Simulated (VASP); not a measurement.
These are PBE GGA, VASP's PBE PAW potentials (set 64) (plane waves; VASP) values and carry that method's errors.

A VASP calculation is set up with these files.

File KPOINTS:
```
Automatic mesh
0
Gamma
7 7 7
0 0 0
```

POSCAR:
```
ZnCu2SnS4
1
   -2.7350569723     2.7350569792     5.4706290869
    2.7350569723    -2.7350569792     5.4706290869
    2.7350569792     2.7350569723    -5.4706290869
Zn Cu Sn S
1 2 1 4
Direct
  0.7500000000   0.2500000000   0.5000000000
  0.0000000000   0.0000000000   0.0000000000
  0.2500000000   0.7500000000   0.5000000000
  0.5000000000   0.5000000000   0.0000000000
  0.3643200000   0.3712400000   0.4775800000
  0.6287600000   0.1063400000   0.9930800000
  0.8936600000   0.8867400000   0.5224200000
  0.1132600000   0.6356800000   0.0069200000
```

### INCAR
```
SYSTEM=ZnCu2SnS4
PREC=Normal; ENCUT=400; LREAL=.FALSE.
LASPH=.TRUE.
EDIFF=1E-5; NELM=100; NELMIN=4
ALGO=Fast; LMAXMIX=4
ISMEAR=0; SIGMA=0.05
GGA=PE
IBRION=2; NSW=20; ISIF=2
EDIFFG=-0.03
LWAVE=.FALSE.; LCHARG=.FALSE.
```

POTCAR, in this order: Zn Cu Sn S (PBE.64 set). Program: vasp_std.

Output

### OSZICAR
```
       N       E                     dE             d eps       ncg     rms          rms(c)
DAV:   1     0.492820594285E+03    0.49282E+03   -0.22928E+04  3848   0.153E+03
DAV:   2     0.384865664443E+02   -0.45433E+03   -0.43933E+03  3893   0.373E+02
DAV:   3    -0.306215295397E+02   -0.69108E+02   -0.67421E+02  5465   0.160E+02
DAV:   4    -0.350201241210E+02   -0.43986E+01   -0.43636E+01  5896   0.407E+01
DAV:   5    -0.351246133647E+02   -0.10449E+00   -0.10428E+00  5190   0.602E+00    0.171E+01
RMM:   6    -0.344952893148E+02    0.62932E+00   -0.35388E+01  3859   0.643E+01    0.115E+01
RMM:   7    -0.325291000235E+02    0.19662E+01   -0.11955E+01  4288   0.383E+01    0.692E+00
RMM:   8    -0.326396488112E+02   -0.11055E+00   -0.22719E+00  4584   0.101E+01    0.328E+00
RMM:   9    -0.326044078649E+02    0.35241E-01   -0.66325E-01  4368   0.762E+00    0.116E+00
RMM:  10    -0.325954564193E+02    0.89514E-02   -0.22824E-01  4523   0.385E+00    0.481E-01
RMM:  11    -0.326076102620E+02   -0.12154E-01   -0.14032E-01  4941   0.139E+00    0.441E-01
RMM:  12    -0.326072557066E+02    0.35456E-03   -0.10965E-02  4778   0.767E-01    0.230E-01
RMM:  13    -0.326075688615E+02   -0.31315E-03   -0.12566E-02  4492   0.576E-01    0.117E-01
RMM:  14    -0.326071437519E+02    0.42511E-03   -0.13861E-03  4392   0.297E-01    0.874E-02
RMM:  15    -0.326070940751E+02    0.49677E-04   -0.61824E-04  4559   0.134E-01    0.536E-02
RMM:  16    -0.326071080491E+02   -0.13974E-04   -0.12067E-04  4007   0.812E-02    0.141E-02
RMM:  17    -0.326071078400E+02    0.20914E-06   -0.36335E-05  2899   0.621E-02
   1 F= -.32607108E+02 E0= -.32607076E+02  d E =-.326071E+02
       N       E                     dE             d eps       ncg     rms          rms(c)
DAV:   1    -0.326074499620E+02   -0.34191E-03   -0.56679E-02  4351   0.960E-01    0.142E-01
RMM:   2    -0.326078210525E+02   -0.37109E-03   -0.43786E-03  4502   0.577E-01    0.420E-02
RMM:   3    -0.326079450159E+02   -0.12396E-03   -0.16188E-03  4630   0.298E-01    0.434E-02
RMM:   4    -0.326079639543E+02   -0.18938E-04   -0.41874E-04  4210   0.130E-01    0.347E-02
RMM:   5    -0.326079732655E+02   -0.93111E-05   -0.70079E-05  3015   0.491E-02
   2 F= -.32607973E+02 E0= -.32607935E+02  d E =-.865426E-03
       N       E                     dE             d eps       ncg     rms          rms(c)
DAV:   1    -0.326079755019E+02   -0.11548E-04   -0.29931E-02  4328   0.688E-01    0.934E-02
RMM:   2    -0.326081532351E+02   -0.17773E-03   -0.19744E-03  4612   0.389E-01    0.245E-02
RMM:   3    -0.326082150882E+02   -0.61853E-04   -0.71320E-04  4339   0.176E-01    0.340E-02
RMM:   4    -0.326082194314E+02   -0.43431E-05   -0.12364E-04  3567   0.977E-02    0.289E-02
RMM:   5    -0.326082142182E+02    0.52132E-05   -0.15929E-05  2310   0.306E-02
   3 F= -.32608214E+02 E0= -.32608169E+02  d E =-.110638E-02
```

OUTCAR:
```
------------------------ aborting loop because EDIFF is reached ----------------------------------------
  FORCE on cell =-STRESS in cart. coord.  units (eV):
  Direction    XX          YY          ZZ          XY          YZ          ZX
  --------------------------------------------------------------------------------------
  Total       -0.0968398     -0.0968398     -0.0996375      0.0000002      0.0000000      0.0000000
  in kB       -0.9478385     -0.9478385     -0.9752218      0.0000022      0.0000000      0.0000000
  external PRESSURE =      -0.9569662 kB  Pullay stress =       0.0000000 kB
  volume of cell :      163.69
      direct lattice vectors                 reciprocal lattice vectors
    -2.735056972  2.735056979  5.470629087     0.000000000  0.182811548  0.091397167
     2.735056972 -2.735056979  5.470629087     0.182811548 -0.000000000  0.091397167
     2.735056979  2.735056972 -5.470629087     0.182811548  0.182811548  0.000000000
 POSITION                                       TOTAL-FORCE (eV/Angst)
 -----------------------------------------------------------------------------------
      0.00000      2.73506      2.73531         0.000000     -0.000000     -0.000000
      0.00000      0.00000      0.00000         0.000000     -0.000000     -0.000000
      2.73506     -0.00000      2.73531         0.000000     -0.000000     -0.000000
      0.00000      0.00000      5.47063         0.000000     -0.000000     -0.000000
      1.32308      1.28218      1.41479        -0.001352     -0.011456      0.001215
      1.28218      4.14704     -1.41479        -0.011456      0.001352     -0.001215
      1.41198      1.45287      6.88542         0.001352      0.011456      0.001215
      1.45287     -1.41198      4.05584         0.011456     -0.001352     -0.001215
 -----------------------------------------------------------------------------------
    total drift:                               -0.000178     -0.000185     -0.000130
  FREE ENERGIE OF THE ION-ELECTRON SYSTEM (eV)
  ---------------------------------------------------
  free  energy   TOTEN  =       -32.6082142182 eV

  energy  without entropy=      -32.6081230219  energy(sigma->0) =      -32.60816862

 reached required accuracy - stopping structural energy minimisation
```
(Selected blocks of OUTCAR.)

File CONTCAR:
```
ZnCu2SnS4
   1.00000000000000
    -2.7350569723000002    2.7350569791999999    5.4706290868999998
     2.7350569723000002   -2.7350569791999999    5.4706290868999998
     2.7350569791999999    2.7350569723000002   -5.4706290868999998
  Zn              Cu              Sn              S
     1     2     1     4
Direct
     0.7500000000000000    0.2500000000000000    0.5000000000000000
     0.0000000000000000    0.0000000000000000    0.0000000000000000
     0.2500000000000000    0.7500000000000000    0.5000000000000000
     0.5000000000000000    0.5000000000000000    0.0000000000000000
     0.3637058013803156    0.3711815507112088    0.4762719086048386
     0.6288184492887913    0.1050903578936298    0.9925242506691068
     0.8949096421063701    0.8874338927754841    0.5237280913951614
     0.1125661072245159    0.6362941986196844    0.0074757493308932
```

The starting atomic positions come from a computed database's ZnCu2SnS4 entry (I-4); the cell is slightly larger than the entry's. This run relaxes the ions in a fixed cell. Symmetry was kept, so distortions that lower it aren't found.
